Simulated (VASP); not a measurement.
# Os in VASP: a series of runs, part 2 of 2

VASP 6.6.1. Earlier steps stand in the parts before.

## 3. Single point, r2SCAN, collinear spin, typed start

POSCAR reads:

```
Os
1.0
    3.2880000000      0.0000000000      0.0000000000
   -1.6440000000      2.8474920000      0.0000000000
    0.0000000000      0.0000000000     14.0000000000
Os
1
Direct
    0.0000000000      0.0000000000      0.5000000000
```

INCAR.step1 reads:

```
SYSTEM = Os
PREC = Accurate
ENCUT = 520
ISMEAR = -1
SIGMA = 0.1
LREAL = .False.
LASPH = .True.
NELM = 150
ISPIN = 2
MAGMOM = 3.164
NUPDOWN = 3.164
LMAXMIX = 4
NBANDS = 14
GGA = PE
ALGO = Normal
EDIFF = 1E-4
LWAVE = .True.
LCHARG = .False.
```

INCAR.step2 reads:

```
SYSTEM = Os
PREC = Accurate
ENCUT = 520
EDIFF = 1E-6
ISMEAR = -1
SIGMA = 0.1
LREAL = .False.
LASPH = .True.
NELM = 150
ALGO = Normal
ISIF = 2
LWAVE = .False.
LCHARG = .False.
ISPIN = 2
MAGMOM = 3.164
LORBIT = 11
NUPDOWN = 3.164
LMAXMIX = 4
METAGGA = R2SCAN
LMIXTAU = .True.
NBANDS = 14
ISTART = 1
```

KPOINTS reads:

```
Automatic mesh
0
Gamma
  7 7 1
  0 0 0
```

Potentials or basis: VASP PAW PBE potentials, release 64 (Os).

The run is started by

```
> cat potpaw_PBE.64/Os/POTCAR > POTCAR
> cp INCAR.step1 INCAR
> mpirun -np 1 vasp_std > vasp.out
> cp INCAR.step2 INCAR
> mpirun -np 1 vasp_std > vasp.out
```

OUTCAR:

```text
SYSTEM = Os
   PREC = Accurate
   ENCUT = 520
   EDIFF = 1E-6
   ISMEAR = -1
   LREAL = .False.
   LASPH = .True.
   NELM = 150
   ISIF = 2
   ISPIN = 2
   LORBIT = 11
   NUPDOWN = 3.164
   METAGGA = R2SCAN
   ISTART = 1

 ion  position               nearest neighbor table
   1  0.000  0.000  0.500-

  LATTYP: Found a hexagonal cell.
 ALAT       =     3.2880000000
 C/A-ratio  =     4.2579075426

  Lattice vectors:

 A1 = (   3.2880000000,   0.0000000000,   0.0000000000)
 A2 = (  -1.6440000000,   2.8474920000,   0.0000000000)
 A3 = (   0.0000000000,   0.0000000000,  14.0000000000)

Analysis of symmetry for initial positions (statically):
=====================================================================
 Subroutine PRICEL returns:
 Original cell was already a primitive cell.

 Routine SETGRP: Setting up the symmetry group for a
 hexagonal supercell.

 Subroutine GETGRP returns: Found 24 space group operations
 (whereof 24 operations were pure point group operations)
 out of a pool of 24 trial point group operations.

The static configuration has the point symmetry D_6h.

Analysis of symmetry for dynamics (positions and initial velocities):
=====================================================================
 Subroutine PRICEL returns:
 Original cell was already a primitive cell.

 Routine SETGRP: Setting up the symmetry group for a
 hexagonal supercell.

 Subroutine GETGRP returns: Found 24 space group operations
 (whereof 24 operations were pure point group operations)
 out of a pool of 24 trial point group operations.

The dynamic configuration has the point symmetry D_6h.

Analysis of structural, dynamic, and magnetic symmetry:
=====================================================================
 Subroutine PRICEL returns:
 Original cell was already a primitive cell.

 Routine SETGRP: Setting up the symmetry group for a
 hexagonal supercell.

 Subroutine GETGRP returns: Found 24 space group operations
 (whereof 24 operations were pure point group operations)
 out of a pool of 24 trial point group operations.

The overall configuration has the point symmetry D_6h.

 Subroutine INISYM returns: Found 24 space group operations
 (whereof 24 operations are pure point group operations),
 and found     1 'primitive' translations

----------------------------------------------------------------------------------------

                                     Primitive cell

  volume of cell :     131.0758

  direct lattice vectors                    reciprocal lattice vectors
     3.288000000  0.000000000  0.000000000     0.304136253  0.175593118  0.000000000
    -1.644000000  2.847492000  0.000000000     0.000000000  0.351186237  0.000000000
     0.000000000  0.000000000 14.000000000     0.000000000  0.000000000  0.071428571

  length of vectors
     3.288000000  3.288000409 14.000000000     0.351186281  0.351186237  0.071428571

  position of ions in fractional coordinates (direct lattice)
     0.000000000  0.000000000  0.500000000

  ion indices of the primitive-cell ions
   primitive index   ion index
                 1           1

----------------------------------------------------------------------------------------

 KPOINTS: Automatic mesh

Automatic generation of k-mesh.
[... 59 lines left out ...]
   PSTRESS=    0.0 pullay stress
   NELECT =       8.0000    total number of electrons
   NUPDOWN=       3.1640    fix difference up-down
   EMIN   =  10.00;   EMAX   =-10.00  energy-range for DOS
   EFERMI =   0.00;   METHOD = LEGACY
   ISMEAR =    -1;   SIGMA  =   0.10  broadening in eV -4-tet -1-fermi 0-gaus
   EFERMI_NEDOS =   21; number of points for ismear=-14 and -15
   IALGO  =     38    algorithm
   IMIX   =      4    mixing-type and parameters
     AMIX     =   0.40;   BMIX     =  1.00
     AMIX_MAG =   1.60;   BMIX_MAG =  1.00
  volume/ion in A,a.u.               =     131.08       884.54
  Fermi-wavevector in a.u.,A,eV,Ry     =   0.644561  1.218044  5.652662  0.415459
  Thomas-Fermi vector in A             =   1.711930
   LORBIT       =     11    0 simple, 1 ext, 2 COOP (PROOUT), +10 PAW based schemes
   METAGGA = R2SCAN    functional components
   LHFCALC =     F    Hartree Fock is set to
   AEXX    =    0.0000 exact exchange contribution
   IVDW    =     0    specifies the selected vdW correction
   LEPSILON=     F    determine dielectric tensor
   LRPA    =     F    only Hartree local field effects (RPA)
 spin polarized calculation
  energy-cutoff  :      520.00
  volume of cell :      131.08
 maximum number of plane-waves:      3550
   NGX = 13   NGY = 13   NGZ = 53

 number of electron       8.0000002 magnetization       3.1640001

 Free energy of the ion-electron system (eV)
  ---------------------------------------------------
  ext. energy  EPLUGINS =         0.00000000
  ---------------------------------------------------
  free energy    TOTEN  =       -47.47688642 eV

  energy without entropy =      -47.41254428  energy(sigma->0) =      -47.44471535

 E-fermi :  -3.2402     XC(G=0):  -3.1976

 val. band max:       -2.8441206023   @ k =   0.2857   0.1429   0.0000
 cond. band min:      -3.1774962165   @ k =   0.1429   0.1429   0.0000
 fundamental gap:     -0.3333756142
 Fermi energy:        -2.8017605993

 spin component 1

 k-point     1 :       0.0000    0.0000    0.0000
  band No.  band energies     occupation
      1      -8.3809      1.00000
      2      -6.2765      1.00000
      3      -5.1751      1.00000
      4      -5.1750      1.00000
      5      -4.6340      1.00000
      6      -4.6340      1.00000
      7      -2.0103      0.00037
      8       1.1726      0.00000
      9       2.3685      0.00000
     10       2.7831      0.00000
     11       5.8501      0.00000
     12       6.7163      0.00000
     13      11.1478      0.00000
     14      12.2406      0.00000
[... 104 lines left out ...]
  band No.  band energies     occupation
      1      -5.9156      1.00000
      2      -5.7091      1.00000
      3      -5.5541      1.00000
      4      -5.4841      1.00000
      5      -5.0231      1.00000
      6      -1.0635      0.00000
      7       1.6118      0.00000
      8       3.0361      0.00000
      9       3.7202      0.00000
     10       5.6662      0.00000
     11       6.2973      0.00000
     12       7.1448      0.00000
     13       7.4116      0.00000
     14       7.6903      0.00000
 Fermi energy:        -3.2402143901

 spin component 2

 k-point     1 :       0.0000    0.0000    0.0000
  band No.  band energies     occupation
      1      -7.8995      1.00000
      2      -3.0173      0.09720
      3      -3.0173      0.09720
      4      -2.8073      0.01300
      5      -1.6954      0.00000
      6      -1.6954      0.00000
      7      -1.3609      0.00000
      8       1.3602      0.00000
      9       2.5186      0.00000
     10       3.1526      0.00000
     11       6.0635      0.00000
     12       7.1266      0.00000
     13      11.3851      0.00000
     14      12.6435      0.00000
[... 105 lines left out ...]
      1      -3.9714      0.99933
      2      -3.6693      0.98649
      3      -3.4601      0.90018
      4      -2.8520      0.02020
      5      -1.8253      0.00000
      6       0.8450      0.00000
      7       2.6626      0.00000
      8       4.3876      0.00000
      9       4.6585      0.00000
     10       5.8106      0.00000
     11       6.9052      0.00000
     12       7.3901      0.00000
     13       7.9662      0.00000
     14       8.4606      0.00000

------------------------ aborting loop because EDIFF is reached ----------------------------------------

  FORCE on cell =-STRESS in cart. coord.  units (eV):
  Direction    XX          YY          ZZ          XY          YZ          ZX
  --------------------------------------------------------------------------------------
  -------------------------------------------------------------------------------------
  Total       -6.5418449     -6.5418471      0.0025379      0.0000000      0.0000000      0.0000000
  in kB      -79.9628873    -79.9629139      0.0310209      0.0000000      0.0000000      0.0000000
  external PRESSURE =     -53.2982601 kB  Pullay stress =       0.0000000 kB

 VOLUME and BASIS-vectors are now :
 -----------------------------------------------------------------------------
  energy-cutoff  :      520.00
  volume of cell :      131.08
      direct lattice vectors                 reciprocal lattice vectors
     3.288000000  0.000000000  0.000000000     0.304136253  0.175593118  0.000000000
    -1.644000000  2.847492000  0.000000000     0.000000000  0.351186237  0.000000000
     0.000000000  0.000000000 14.000000000     0.000000000  0.000000000  0.071428571

 POSITION                                       TOTAL-FORCE (eV/Angst)
 -----------------------------------------------------------------------------------
      0.00000      0.00000      7.00000         0.000000      0.000000      0.000000
 -----------------------------------------------------------------------------------
    total drift:                                0.000000     -0.000000      0.000000

  FREE ENERGIE OF THE ION-ELECTRON SYSTEM (eV)
  ---------------------------------------------------
  free  energy   TOTEN  =       -47.4768864221 eV

  energy  without entropy=      -47.4125442843  energy(sigma->0) =      -47.44471535

 total charge

# of ion       s       p       d       tot
------------------------------------------
    1        0.525   0.158   5.634   6.317

 magnetization (x)

# of ion       s       p       d       tot
------------------------------------------
    1        0.099  -0.004   2.940   3.035
```

It took 2.6 min on 1 thread of Intel Xeon Platinum 8375C at 2.90GHz (Ice Lake), shared host; peak memory 0.32 GiB.

What came out:

```yaml
Free_energy: -47.4769 eV
Net_moment: 3.16 μB per cell
Site_moments: Os +3.04 μB
Valence_electrons_inside_the_program's_atomic_spheres: Os 6.32
```

Caveat: the PAW data sets were made with another functional, which shifts forces and pressure a little; the total moment is fixed, so each spin has its own Fermi level. Spin-orbit coupling is left out, which matters for the levels of Os.
